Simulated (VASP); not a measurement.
All values below come from PBEsol GGA, VASP's PBE PAW potentials (set 64) (plane waves; VASP).

A VASP calculation is set up with these files.

### KPOINTS
```
k-points along high-symmetry lines
15
Line-mode
Reciprocal
  0.000000   0.000000   0.000000 ! GAMMA
 -0.500000  -0.500000   0.000000 ! X

 -0.500000  -0.500000   0.000000 ! X
 -0.375000  -0.375000   0.250000 ! U

 -0.375000  -0.000000   0.375000 ! K
  0.000000   0.000000   0.000000 ! GAMMA

  0.000000   0.000000   0.000000 ! GAMMA
  0.000000   0.000000   0.500000 ! L

  0.000000   0.000000   0.500000 ! L
 -0.500000  -0.250000   0.250000 ! W

 -0.500000  -0.250000   0.250000 ! W
 -0.500000  -0.500000   0.000000 ! X
```

### POSCAR
```
InSb
1
    0.0000000000     3.2592004851     3.2592004851
    3.2592004851     0.0000000000     3.2592004851
    3.2592004851     3.2592004851     0.0000000000
In Sb
1 1
Direct
  1.0000000000   1.0000000000   1.0000000000
  0.2500000000   0.2500000000   0.2500000000
```

**INCAR**
```
SYSTEM = InSb
PREC = Accurate
ENCUT = 400
EDIFF = 1E-7
NELM = 100
ALGO = Normal
LREAL = .FALSE.
LASPH = .TRUE.
ISMEAR = 0
SIGMA = 0.05
GGA = PS
LMAXMIX = 4
LWAVE = .FALSE.
LCHARG = .FALSE.
LORBIT = 11
ICHARG = 11
```

POTCAR, in this order: In_d Sb (PBE.64 set). Program: vasp_std. Read from the step before: CHGCAR.

Output

**OSZICAR**
```
       N       E                     dE             d eps       ncg     rms          rms(c)
DAV:   1     0.102747407614E+03    0.10275E+03   -0.69612E+03  2345   0.113E+03
DAV:   2     0.496798101045E+00   -0.10225E+03   -0.99742E+02  2490   0.280E+02
DAV:   3    -0.624170545846E+01   -0.67385E+01   -0.66594E+01  3015   0.817E+01
DAV:   4    -0.642346774221E+01   -0.18176E+00   -0.18126E+00  2949   0.160E+01
DAV:   5    -0.643068425365E+01   -0.72165E-02   -0.72161E-02  3316   0.245E+00
DAV:   6    -0.643091940551E+01   -0.23515E-03   -0.23515E-03  3116   0.401E-01
DAV:   7    -0.643092537771E+01   -0.59722E-05   -0.59716E-05  3370   0.617E-02
DAV:   8    -0.643092547713E+01   -0.99412E-07   -0.99636E-07  2974   0.859E-03
   1 F= -.64309255E+01 E0= -.64293996E+01  d E =-.305166E-02
```

File OUTCAR:
```
 val. band max:        4.7718071588   @ k =   0.0000   0.0000   0.0000

 cond. band min:       5.0320663155   @ k =   0.0000   0.0000   0.0357



 k-point     1 :       0.0000    0.0000    0.0000
  band No.  band energies     occupation
      1      -9.7299      2.00000
      2      -9.7299      2.00000
      3      -9.7299      2.00000
      4      -9.6483      2.00000
      5      -9.6483      2.00000
      6      -5.8629      2.00000
      7       4.4081      2.00000
      8       4.7718      1.44879
      9       4.7718      1.44879
     10       4.7718      1.44879
     11       7.7052      0.00000
     12       7.7052      0.00000
     13       7.7052      0.00000

 k-point     2 :      -0.0357   -0.0357    0.0000
  band No.  band energies     occupation
      1      -9.7310      2.00000
      2      -9.7294      2.00000
      3      -9.7294      2.00000
      4      -9.6485      2.00000
      5      -9.6482      2.00000
      6      -5.8476      2.00000
      7       4.0416      2.00000
      8       4.7149      1.97267
      9       4.7149      1.97267
     10       5.1330      0.00000
     11       7.6422      0.00000
     12       7.7811      0.00000
     13       7.7811      0.00000

 k-point     3 :      -0.0714   -0.0714    0.0000
  band No.  band energies     occupation
      1      -9.7341      2.00000
      2      -9.7279      2.00000
      3      -9.7279      2.00000
      4      -9.6490      2.00000
      5      -9.6479      2.00000
      6      -5.8020      2.00000
      7       3.5402      2.00000
      8       4.5607      2.00000
      9       4.5607      2.00000
     10       5.6136      0.00000
     11       7.4810      0.00000
     12       7.9919      0.00000
     13       7.9919      0.00000

 k-point     4 :      -0.1071   -0.1071    0.0000
  band No.  band energies     occupation
      1      -9.7392      2.00000
      2      -9.7255      2.00000
      3      -9.7255      2.00000
      4      -9.6499      2.00000
...
```

The density is held fixed in this step, so its total energy and stress have no physical meaning. Unless said otherwise, spin-orbit coupling is left out, though it shifts the bands of the heavy elements here.

The compound is InSb in the zinc blende structure. It was relaxed first. At this level it has no gap: its 18 electrons fill nine bands, and bands 9 and 10 touch at Γ, at 4.7718 eV. The "cond. band min" in OUTCAR skips the partly filled states at Γ, so it isn't the true band edge. Real InSb is a semiconductor with a small gap, which PBEsol misses here.
